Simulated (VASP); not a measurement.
VASP 6.6.1 run: ZnSnN2

INCAR

```
LWAVE = .FALSE.
NSW = 0
LASPH = .TRUE.
ISIF = 2
ENCUT = 150
PREC = Accurate
NBANDS = 26
LREAL = .FALSE.
SIGMA = 0.02
IBRION = -1
ISMEAR = -1
GGA = PE
NELM = 50
EDIFF = 1E-7
LCHARG = .FALSE.
```

KPOINTS

```
KPOINTS created by Atomic Simulation Environment
0
Gamma
8 8 8
0 0 0
```

POSCAR

```
Zn Sn N
 1.0000000000000000
     1.6938911213196415    0.9779684948718119    5.4691800203564016
    -1.6938911213196415    0.9779684948718119    5.4691800203564016
    -0.0000000000000000   -1.9559369897436238    5.4691800203564016
 Zn  Sn  N
   1   1   2
Cartesian
  1.6938911213196417  0.9779684948718121  5.5591334064131059
 -0.0000000000000000  0.0000000000000000  8.1232524330154217
  0.0000000000000000  0.0000000000000000  6.1084901770304700
 -0.0000000000000001 -0.0000000000000000 14.3914991124092708
```

The recommended PBE PAW datasets give the neutral cell 36 valence electrons.

Command

```
mpirun -np 1 vasp_std
```

Problem. How does this run end, and what does it give?

Solution. It converged. Results: gap between bands v and c on the k mesh -0.08 eV (bands overlap: a metal); least direct gap on the k mesh 0.00 eV; pressure -365.0 GPa; largest force 1.80 eV/Å. Band v is the last that the valence electrons fill when counted band by band, and c is the next.

OSZICAR

```
N       E                     dE             d eps       ncg     rms          rms(c)
DAV:   1     0.129912085470E+03    0.12991E+03   -0.95571E+03  3562   0.685E+02
DAV:   2    -0.985357405037E+01   -0.13977E+03   -0.13560E+03  3792   0.210E+02
DAV:   3    -0.158186067587E+02   -0.59650E+01   -0.59337E+01  3928   0.454E+01
DAV:   4    -0.158453790017E+02   -0.26772E-01   -0.26761E-01  3808   0.313E+00
DAV:   5    -0.158454710516E+02   -0.92050E-04   -0.92048E-04  3744   0.172E-01    0.197E+01
DAV:   6    -0.122714181735E+02    0.35741E+01   -0.95373E+00  3434   0.551E+01    0.949E+00
DAV:   7    -0.120646701179E+02    0.20675E+00   -0.97362E-01  3896   0.922E+00    0.377E+00
DAV:   8    -0.120533447095E+02    0.11325E-01   -0.16268E-01  3726   0.281E+00    0.412E-01
DAV:   9    -0.120514846120E+02    0.18601E-02   -0.11699E-02  3618   0.800E-01    0.230E-01
DAV:  10    -0.120508918852E+02    0.59273E-03   -0.25975E-03  3962   0.422E-01    0.718E-02
DAV:  11    -0.120509556170E+02   -0.63732E-04   -0.28520E-04  3556   0.114E-01    0.291E-02
DAV:  12    -0.120509667058E+02   -0.11089E-04   -0.34545E-05  3594   0.392E-02    0.119E-02
DAV:  13    -0.120509661260E+02    0.57973E-06   -0.34720E-06  3732   0.158E-02    0.394E-03
DAV:  14    -0.120509661948E+02   -0.68794E-07   -0.13956E-06  3564   0.762E-03    0.199E-03
DAV:  15    -0.120509662594E+02   -0.64524E-07   -0.11326E-07  2582   0.257E-03
   1 F= -.12050966E+02 E0= -.12050528E+02  d E =-.877144E-03
```

These settings aren't sound, so the numbers aren't properties of the crystal.

The fault: cutoff far too low.

On sound settings PBE gives a gap of -0.02 eV on its mesh and a pressure of 5.0 GPa for the intended cell. This run's energy (σ→0) differs from it by 2234 meV an atom.

The VASP run behind this (4 atoms in its input) took 18 s of wall time on one MPI rank of Intel Xeon Platinum 8488C. The host was shared with other jobs, which can slow a run.
